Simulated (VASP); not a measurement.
# InBiN2 (P-4m2) in VASP: single point with PBEsol

Aim: the single point of InBiN2 with PBEsol.

Program: VASP 6.6.1. These are calculated values, not measurements. Logs are shortened: lines on timing, memory, paths and dates and some standing lists are left out, and cuts for length are marked.

## 1. The crystal as given

Symmetry: P-4m2, No. 115, tetragonal system. The conventional cell has a = 3.547 Å, b = 3.547 Å, c = 5.016 Å, α = 90.00°, β = 90.00°, γ = 90.00°. Around In (site symmetry -4m2) lie 4 N at 2.17 Å. Bi (site symmetry -4m2) is surrounded by 4 N at 2.17 Å. Around N (site symmetry 2mm) lie 2 In at 2.17 Å and 2 Bi at 2.17 Å.

The cell was built by a generator and needn't be a form met in nature.

## 2. Single point, PBEsol

Input file INCAR:

```
SYSTEM = InBiN2
PREC = Accurate
ENCUT = 520
EDIFF = 1E-6
ISMEAR = 0
SIGMA = 0.1
LREAL = .FALSE.
LASPH = .TRUE.
NELM = 60
ALGO = Normal
ISIF = 2
LWAVE = .FALSE.
LCHARG = .TRUE.
GGA = PS
LELF = .TRUE.
LVHAR = .TRUE.
NBANDS = 27
```

Input file KPOINTS:

```
Automatic mesh
0
G
  6 6 4
  0 0 0
```

Input file POSCAR:

```
InBiN2
1.0
    3.5471900000      0.0000000000      0.0000000000
    0.0000000000      3.5471900000      0.0000000000
    0.0000000000      0.0000000000      5.0164800000
In Bi N
1 1 2
Direct
    0.0000000000      0.0000000000      0.0000000000
    0.5000000000      0.5000000000      0.5000000000
    0.0000000000      0.5000000000      0.2500000000
    0.5000000000      0.0000000000      0.7500000000
```

Potentials or basis: VASP PAW PBE potentials, release 64 (In_d, Bi_d, N).

Run with:

```bash
$ cat potpaw_PBE.64/In_d/POTCAR potpaw_PBE.64/Bi_d/POTCAR potpaw_PBE.64/N/POTCAR > POTCAR
$ mpirun -np 1 vasp_std > vasp.out
```

OUTCAR:

```text
SYSTEM = InBiN2
   PREC = Accurate
   ENCUT = 520
   EDIFF = 1E-6
   ISMEAR = 0
   LREAL = .FALSE.
   LASPH = .TRUE.
   NELM = 60
   ISIF = 2
   GGA = PS

 ion  position               nearest neighbor table
   1  0.000  0.000  0.000-   3 2.17   4 2.17   3 2.17   4 2.17   2 3.55   2 3.55   2 3.55   2 3.55
                             2 3.55   2 3.55   2 3.55   2 3.55
   2  0.500  0.500  0.500-   3 2.17   4 2.17   4 2.17   3 2.17   1 3.55   1 3.55   1 3.55   1 3.55
                             1 3.55   1 3.55   1 3.55   1 3.55
   3  0.000  0.500  0.250-   1 2.17   2 2.17   1 2.17   2 2.17
   4  0.500  0.000  0.750-   1 2.17   2 2.17   2 2.17   1 2.17

  LATTYP: Found a simple tetragonal cell.
 ALAT       =     3.5471900000
 C/A-ratio  =     1.4142123766

  Lattice vectors:

 A1 = (   3.5471900000,   0.0000000000,   0.0000000000)
 A2 = (   0.0000000000,   3.5471900000,   0.0000000000)
 A3 = (   0.0000000000,   0.0000000000,   5.0164800000)

Analysis of symmetry for initial positions (statically):
=====================================================================
 Subroutine PRICEL returns:
 Original cell was already a primitive cell.

 Routine SETGRP: Setting up the symmetry group for a
 simple tetragonal supercell.

 Subroutine GETGRP returns: Found  8 space group operations
 (whereof  8 operations were pure point group operations)
 out of a pool of 16 trial point group operations.

The static configuration has the point symmetry D_2d.

Analysis of symmetry for dynamics (positions and initial velocities):
=====================================================================
 Subroutine PRICEL returns:
 Original cell was already a primitive cell.

 Routine SETGRP: Setting up the symmetry group for a
 simple tetragonal supercell.

 Subroutine GETGRP returns: Found  8 space group operations
 (whereof  8 operations were pure point group operations)
 out of a pool of 16 trial point group operations.

The dynamic configuration has the point symmetry D_2d.

 Subroutine INISYM returns: Found  8 space group operations
 (whereof  8 operations are pure point group operations),
 and found     1 'primitive' translations

----------------------------------------------------------------------------------------

                                     Primitive cell

  volume of cell :      63.1201

  direct lattice vectors                    reciprocal lattice vectors
[... 87 lines left out ...]
   LSORBIT =      F    spin-orbit coupling
   LASPH  =      T    aspherical Exc in radial PAW
   ENCUT  =  520.0 eV  38.22 Ry    6.18 a.u.   6.60  6.60  9.33*2*pi/ulx,y,z
   NELM   =     60;   NELMIN=  2; NELMDL= -5     # of ELM steps
   EDIFF  = 0.1E-05   stopping-criterion for ELM
   LREAL  =      F    real-space projection
   EDIFFG = 0.1E-04   stopping-criterion for IOM
   NSW    =      0    number of steps for IOM
   IBRION =     -1    ionic relax: 0-MD 1-quasi-New 2-CG
   NFREE  =      0    steps in history (QN), initial steepest desc. (CG)
   ISIF   =      2    stress and relaxation
   ISYM   =      2    0-nonsym 1-usesym 2-fastsym
   POTIM  = 0.5000    time-step for ionic-motion
   TEBEG  =    0.0;   TEEND  =   0.0 temperature during run
   PSTRESS=    0.0 pullay stress
   NELECT =      38.0000    total number of electrons
   NUPDOWN=      -1.0000    fix difference up-down
   EMIN   =  10.00;   EMAX   =-10.00  energy-range for DOS
   EFERMI =   0.00;   METHOD = LEGACY
   ISMEAR =     0;   SIGMA  =   0.10  broadening in eV -4-tet -1-fermi 0-gaus
   EFERMI_NEDOS =   21; number of points for ismear=-14 and -15
   IALGO  =     38    algorithm
   IMIX   =      4    mixing-type and parameters
     AMIX     =   0.40;   BMIX     =  1.00
     AMIX_MAG =   1.60;   BMIX_MAG =  1.00
  volume/ion in A,a.u.               =      15.78       106.49
  Fermi-wavevector in a.u.,A,eV,Ry     =   1.382335  2.612235 25.998701  1.910851
  Thomas-Fermi vector in A             =   2.507036
   LORBIT       =      0    0 simple, 1 ext, 2 COOP (PROOUT), +10 PAW based schemes
   GGA     = PS    functional components
   LHFCALC =     F    Hartree Fock is set to
   AEXX    =    0.0000 exact exchange contribution
   IVDW    =     0    specifies the selected vdW correction
   LEPSILON=     F    determine dielectric tensor
   LRPA    =     F    only Hartree local field effects (RPA)
 non-spin polarized calculation
 Gauss-broadening in eV      SIGMA  =   0.10
  energy-cutoff  :      520.00
  volume of cell :       63.12
 maximum number of plane-waves:      1727
 NGX is ok and might be reduce to    28
   NGX = 13   NGY = 13   NGZ = 19

 number of electron      38.0000021 magnetization

 Free energy of the ion-electron system (eV)
  ---------------------------------------------------
  ext. energy  EPLUGINS =         0.00000000
  ---------------------------------------------------
  free energy    TOTEN  =       -21.83300744 eV

  energy without entropy =      -21.82250588  energy(sigma->0) =      -21.82775666

 E-fermi :   9.4589     XC(G=0): -11.2341

 val. band max:        9.4541188869   @ k =   0.5000   0.0000   0.5000
 cond. band min:       9.4872526989   @ k =   0.1667   0.0000   0.0000
 fundamental gap:      0.0331338120
 Fermi energy:         9.4588740098

 k-point     1 :       0.0000    0.0000    0.0000
  band No.  band energies     occupation
      1     -14.5589      2.00000
      2     -14.2781      2.00000
      3     -14.2781      2.00000
      4     -14.2468      2.00000
      5     -14.2016      2.00000
      6      -8.6739      2.00000
[... 709 lines left out ...]
     26      16.0134      0.00000
     27      17.7975      0.00000

 [... further k-points ...]
[... 5 lines left out ...]
  --------------------------------------------------------------------------------------
  -------------------------------------------------------------------------------------
  Total        7.7561675      7.7561675      6.8090564      0.0000000     -0.0000000      0.0000000
  in kB      196.8746376    196.8746376    172.8341361      0.0000000     -0.0000000      0.0000000
  external PRESSURE =     188.8611371 kB  Pullay stress =       0.0000000 kB

 VOLUME and BASIS-vectors are now :
 -----------------------------------------------------------------------------
  energy-cutoff  :      520.00
  volume of cell :       63.12
      direct lattice vectors                 reciprocal lattice vectors
     3.547190000  0.000000000  0.000000000     0.281913289  0.000000000  0.000000000
     0.000000000  3.547190000  0.000000000     0.000000000  0.281913289  0.000000000
     0.000000000  0.000000000  5.016480000     0.000000000  0.000000000  0.199342966

 POSITION                                       TOTAL-FORCE (eV/Angst)
 -----------------------------------------------------------------------------------
      0.00000      0.00000      0.00000         0.000000     -0.000000     -0.000000
      1.77360      1.77360      2.50824        -0.000000      0.000000     -0.000000
      0.00000      1.77360      1.25412         0.000000     -0.000000     -1.817316
      1.77360      0.00000      3.76236         0.000000     -0.000000      1.817316
 -----------------------------------------------------------------------------------
    total drift:                                0.000000      0.000000      0.000000

  FREE ENERGIE OF THE ION-ELECTRON SYSTEM (eV)
  ---------------------------------------------------
  free  energy   TOTEN  =       -21.8330074374 eV

  energy  without entropy=      -21.8225058770  energy(sigma->0) =      -21.82775666
```

stdout:

```text
POSCAR found type information on POSCAR InBiN
 POSCAR found :  3 types and       4 ions
 scaLAPACK will be used
 -----------------------------------------------------------------------------
|                                                                             |
|                                                                             |
|     You enforced a specific xc type in the INCAR file but a different       |
|     I HOPE YOU KNOW WHAT YOU ARE DOING!                                     |
|                                                                             |
 -----------------------------------------------------------------------------

 LDA part: xc-table for (Slater+PW92), standard interpolation
 POSCAR, INCAR and KPOINTS ok, starting setup
 FFT: planning ... GRIDC
 FFT: planning ... GRID_SOFT
 FFT: planning ... GRID
 WAVECAR not read
 entering main loop
```

Run time: 33 s. Hardware: 1 thread of Intel Xeon Platinum 8488C (Sapphire Rapids), shared host; peak memory 0.2 GiB.

What came out:

| Quantity | Value |
| --- | --- |
| Free energy | -21.8330 eV |
| Pressure | 18.9 GPa |
| Largest force | 1.817 eV/Å |
| Band gap on the k mesh | none (metal or under the smearing width) |

Forces on the atoms (eV/Å):
```
In   0.000  0.000  0.000
Bi   0.000  0.000  0.000
N    0.000  0.000 -1.817
N    0.000  0.000  1.817
```

Levels at points of the mesh, in eV from the Fermi level:
```tsv
k point	band 15	band 16	band 17	band 18	band 19	band 20	band 21	band 22	band 23	band 24
(0.00, 0.00, 0.00)	-5.43	-4.34	-2.73	-2.69	-2.69	-0.81	1.38	4.70	4.70	5.27
(0.50, 0.00, 0.00)	-5.89	-5.79	-4.26	-3.34	-0.82	1.63	2.67	3.40	3.92	4.37
(0.50, 0.50, 0.00)	-5.91	-5.36	-5.36	-4.74	-0.63	-0.63	-0.03	3.14	6.10	6.15
(0.00, 0.00, 0.50)	-4.65	-4.65	-3.73	-3.73	-0.94	-0.66	1.89	2.86	5.24	5.24
(0.50, 0.00, 0.50)	-4.23	-3.90	-3.58	-3.30	-2.52	0.00	3.29	3.48	4.44	5.31
(0.50, 0.50, 0.50)	-6.35	-6.20	-6.20	-5.49	0.74	1.95	1.95	4.02	4.57	4.57
```

Caveat: so large a pressure means that the cell lies far from this level's equilibrium, or that cutoff or potentials fall short; the potentials were made for another functional, which shifts forces and pressure; spin-orbit coupling is left out, which moves the levels of the heavy elements.
